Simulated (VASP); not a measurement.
Set up this calculation in VASP 6.6.1, as the native input.

```yaml
Task: single point
Functional: PBE
Dispersion: D3(BJ)
Potentials_or_basis: VASP PAW PBE potentials, release 64 (Sn_d, S, Te)
Cutoff: 520 eV
k_mesh: 6 × 6 × 1
Occupations: gaussian, width 0.1 eV
Spin: no spin polarisation
Dipole_correction: yes
Further_INCAR_settings: ALGO = Normal; EDIFF = 1e-06; NBANDS = 20
```

The structure of SnTeS lies in POSCAR:

```
SnTeS
1.0
    3.3741178400      0.0000000000      0.0000000000
   -1.6870589200      2.9220717648      0.0000000000
    0.0000000000      0.0000000000     32.0000000000
Sn S Te
1 1 1
Direct
    0.0000000000      0.0000000000      0.5000000000
    0.3333333333      0.6666666667      0.5494952400
    0.3333333333      0.6666666667      0.4505047600
```

The cell was built by a generator and needn't be a form met in nature.

These files were run (other wordings do the same):

INCAR

```
SYSTEM = SnTeS
ALGO = Normal ; DIPOL = 0.5 0.5 0.500
EDIFF = 1E-6 ; ENCUT = 520
GGA = PE ; IDIPOL = 3
ISIF = 2 ; ISMEAR = 0
IVDW = 12 ; LASPH = .TRUE.
LCHARG = .TRUE. ; LDIPOL = .TRUE.
LELF = .TRUE. ; LREAL = .FALSE.
LVACPOTAV = .TRUE. ; LVHAR = .TRUE.
LWAVE = .FALSE. ; NBANDS = 20
NELM = 100 ; PREC = Accurate
SIGMA = 0.1
```

KPOINTS

```
k-points
0
G
  6 6 1
  0 0 0
```

Potentials or basis: VASP PAW PBE potentials, release 64 (Sn_d, S, Te).

Command:

```bash
$ cat potpaw_PBE.64/Sn_d/POTCAR potpaw_PBE.64/S/POTCAR potpaw_PBE.64/Te/POTCAR > POTCAR
$ mpirun -np 1 vasp_std > vasp.out
```

Results of the run:

| Quantity | Value |
| --- | --- |
| Largest force | 9.038 eV/Å |
| Band gap on the k mesh | none (metal or under the smearing width) |
| Dispersion energy per atom | -0.352 eV |
| Work function of the upper face | 5.59 eV |
| Work function of the lower face | 4.07 eV |

Run time: 2.6 min on 1 thread of Intel(R) Xeon(R) Platinum 8375C CPU @ 2.90GHz (Ice Lake), on a shared host, peak memory 0.46 GiB.
